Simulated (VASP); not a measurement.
Calculation: PBE GGA, VASP's PBE PAW potentials (set 64) (plane waves; VASP 6.6.1).

VASP input:

**KPOINTS**
```
Automatic mesh
0
Gamma
14 14 14
0 0 0
```

**POSCAR**
```
ZrN
1.0
  0.0000000000   2.2978447759   2.2978447759
  2.2978447759   0.0000000000   2.2978447759
  2.2978447759   2.2978447759   0.0000000000
Zr N
1 1
Cart
  0.0000000000   0.0000000000   0.0000000000
  2.2978447759   2.2978447759   2.2978447759
```

INCAR:
```
SYSTEM = ZrN
PREC = Accurate
ENCUT = 620
EDIFF = 1E-6
NELM = 100
ALGO = Normal
LREAL = .FALSE.
LASPH = .TRUE.
ISMEAR = 1
SIGMA = 0.1
GGA = PE
LMAXMIX = 4
LWAVE = .FALSE.
LCHARG = .FALSE.
IBRION = 2
ISIF = 3
NSW = 40
EDIFFG = -0.02
PSTRESS = 50
```

POTCAR, in this order: Zr_sv N (PBE.64 set). Program: vasp_std.

The resulting files:

File OSZICAR:
```
       N       E                     dE             d eps       ncg     rms          rms(c)
DAV:   1     0.148171613109E+03    0.14817E+03   -0.10525E+04  2496   0.162E+03
DAV:   2    -0.155263962573E+02   -0.16370E+03   -0.15594E+03  2936   0.405E+02
DAV:   3    -0.235097733966E+02   -0.79834E+01   -0.78409E+01  3480   0.880E+01
DAV:   4    -0.238374681015E+02   -0.32769E+00   -0.32745E+00  3496   0.154E+01
DAV:   5    -0.238425211072E+02   -0.50530E-02   -0.50525E-02  3372   0.187E+00    0.219E+01
DAV:   6    -0.204551057770E+02    0.33874E+01   -0.17726E+01  3164   0.350E+01    0.898E+00
DAV:   7    -0.203915162852E+02    0.63589E-01   -0.12362E+00  3332   0.910E+00    0.628E+00
DAV:   8    -0.203772757960E+02    0.14240E-01   -0.22785E-01  2972   0.454E+00    0.114E+00
DAV:   9    -0.203693869198E+02    0.78889E-02   -0.60861E-02  3224   0.167E+00    0.474E-01
DAV:  10    -0.203691648399E+02    0.22208E-03   -0.37509E-03  2884   0.721E-01    0.184E-01
DAV:  11    -0.203691574357E+02    0.74042E-05   -0.33143E-04  3032   0.192E-01    0.296E-02
DAV:  12    -0.203691537100E+02    0.37257E-05   -0.86886E-06  3144   0.323E-02    0.583E-03
DAV:  13    -0.203691537207E+02   -0.10752E-07   -0.23683E-07  1736   0.581E-03
   1 F= -.19611882E+02 E0= -.19611538E+02  d E =-.196119E+02
       N       E                     dE             d eps       ncg     rms          rms(c)
DAV:   1    -0.206272129922E+02   -0.25806E+00   -0.11123E+01  2512   0.397E+01    0.781E+00
DAV:   2    -0.203474152670E+02    0.27980E+00   -0.57772E-01  2516   0.966E+00    0.229E+00
DAV:   3    -0.202970182043E+02    0.50397E-01   -0.38015E-01  3628   0.563E+00    0.111E+00
DAV:   4    -0.203026001314E+02   -0.55819E-02   -0.63902E-03  3040   0.103E+00    0.597E-01
DAV:   5    -0.203077130824E+02   -0.51130E-02   -0.49089E-03  3976   0.430E-01    0.215E-01
DAV:   6    -0.203089119435E+02   -0.11989E-02   -0.18239E-03  4052   0.296E-01    0.388E-02
DAV:   7    -0.203089111581E+02    0.78549E-06   -0.22434E-05  2872   0.583E-02    0.196E-02
DAV:   8    -0.203089174745E+02   -0.63164E-05   -0.64178E-06  3116   0.337E-02    0.629E-03
DAV:   9    -0.203089173395E+02    0.13496E-06   -0.15357E-07  1432   0.517E-03
   2 F= -.19592389E+02 E0= -.19592069E+02  d E =0.194938E-01
       N       E                     dE             d eps       ncg     rms          rms(c)
DAV:   1    -0.204891198426E+02   -0.18020E+00   -0.46515E+00  2528   0.261E+01    0.482E+00
DAV:   2    -0.203821128056E+02    0.10701E+00   -0.29153E-01  2580   0.671E+00    0.153E+00
DAV:   3    -0.203577815195E+02    0.24331E-01   -0.14644E-01  3648   0.361E+00    0.658E-01
DAV:   4    -0.203597936869E+02   -0.20122E-02   -0.25202E-03  3012   0.657E-01    0.345E-01
DAV:   5    -0.203617126881E+02   -0.19190E-02   -0.18066E-03  3956   0.254E-01    0.145E-01
DAV:   6    -0.203622210898E+02   -0.50840E-03   -0.77017E-04  4056   0.187E-01    0.266E-02
DAV:   7    -0.203622201473E+02    0.94247E-06   -0.80364E-06  2800   0.374E-02
   3 F= -.19619251E+02 E0= -.19618915E+02  d E =-.736813E-02
```

### OUTCAR
```
------------------------ aborting loop because EDIFF is reached ----------------------------------------
  FORCE on cell =-STRESS in cart. coord.  units (eV):
  Direction    XX          YY          ZZ          XY          YZ          ZX
  --------------------------------------------------------------------------------------
  Total        0.7396529      0.7396529      0.7396529      0.0000000      0.0000000     -0.0000000
  in kB       49.7767981     49.7767981     49.7767981      0.0000000      0.0000000     -0.0000000
  external PRESSURE =      -0.2232019 kB  Pullay stress =      50.0000000 kB
  volume of cell :       23.81
      direct lattice vectors                 reciprocal lattice vectors
     0.000000000  2.283287166  2.283287166    -0.218982530  0.218982530  0.218982530
     2.283287166 -0.000000000  2.283287166     0.218982530 -0.218982530  0.218982530
     2.283287166  2.283287166 -0.000000000     0.218982530  0.218982530 -0.218982530
  FREE ENERGIE OF THE ION-ELECTRON SYSTEM (eV)
  ---------------------------------------------------
  free  energy   TOTEN  =       -20.3622201473 eV

  energy  without entropy=      -20.3612148529  energy(sigma->0) =      -20.36188505
  enthalpy is  TOTEN    =       -19.6192505808 eV   P V=        0.7429695665

 reached required accuracy - stopping structural energy minimisation
```
(Selected blocks of OUTCAR.)

CONTCAR:
```
ZrN
   1.00000000000000
     0.0000000000000000    2.2832871664691150    2.2832871664691150
     2.2832871664691150   -0.0000000000000000    2.2832871664691150
     2.2832871664691150    2.2832871664691150   -0.0000000000000000
  Zr              N
     1     1
Direct
     0.0000000000000000    0.0000000000000000    0.0000000000000000
     0.5000000000000000    0.5000000000000000    0.5000000000000000
```

The compound is ZrN in the rock salt structure. This run relaxes it under an external pressure of 5 GPa. Symmetry was kept, so distortions that lower it aren't found. The electron count is odd and the run is not spin-polarised, which forces a metal.
